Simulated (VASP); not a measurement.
Given:

```
CELL_PARAMETERS angstrom
      4.09648     0.00000     0.00000
      0.00000     4.09648     0.00000
      0.00000     0.00000     4.09648
ATOMIC_POSITIONS crystal
  Sr 0.50000 0.50000 0.50000
  Hf 0.00000 0.00000 0.00000
  O  0.00000 0.50000 0.00000
  O  0.50000 0.00000 0.00000
  O  0.00000 0.00000 0.50000
```

Method: PBEsol GGA, VASP's PBE PAW potentials (set 64) (plane waves; VASP). Settings: 600 eV cut-off, 6×6×6 Γ-centred mesh, Gaussian smearing of 0.050 eV, potentials Sr_sv Hf_pv O.

Unless said otherwise, spin-orbit coupling is left out, though it shifts the bands of the heavy elements here.

Each row applies one change to this cell, which was relaxed at other settings and keeps the small stress of the first row; at a fixed cut-off the stress holds a Pulay part, so it need not integrate to ΔE exactly. Stress is in GPa, positive when the cell is compressed; gaps are those on the k-mesh, and 0.00 means metallic.

```csv
change,ΔE (meV/atom),σxx,σyy,σzz,"largest shear component, with its sign (GPa)",gap (eV)
none,0.0,-0.24,-0.24,-0.24,0.00,3.69
isotropic strain of +3.0 %,(withheld),(withheld),(withheld),(withheld),(withheld),(withheld)
biaxial strain of -2.0 % in the yz plane,16.8,3.03,9.96,9.96,0.00,3.68
shear strain γ_yz = +0.5 %,0.1,-0.24,-0.24,-0.24,-0.42,3.66
isotropic strain of -4.0 %,(withheld),(withheld),(withheld),(withheld),(withheld),(withheld)
uniaxial strain of -4.0 % along z,30.1,3.07,3.07,18.49,0.00,3.58
```

**Question.** Complete the blanks.

**Answer.** 
- isotropic strain of +3.0 %, ΔE (meV/atom): 54.9
- isotropic strain of +3.0 %, σxx: -13.04
- isotropic strain of +3.0 %, σyy: -13.04
- isotropic strain of +3.0 %, σzz: -13.04
- isotropic strain of +3.0 %, largest shear component, with its sign (GPa): 0.00
- isotropic strain of +3.0 %, gap (eV): 3.52
- isotropic strain of -4.0 %, ΔE (meV/atom): 125.3
- isotropic strain of -4.0 %, σxx: 27.83
- isotropic strain of -4.0 %, σyy: 27.83
- isotropic strain of -4.0 %, σzz: 27.83
- isotropic strain of -4.0 %, largest shear component, with its sign (GPa): 0.00
- isotropic strain of -4.0 %, gap (eV): 3.86

Failed runs are left out, and for metals the shear rows, which the mesh's noise covers.

The structure comes from a computed database's SrHfO3 entry (Pm-3m); how it stands against other phases isn't given here.
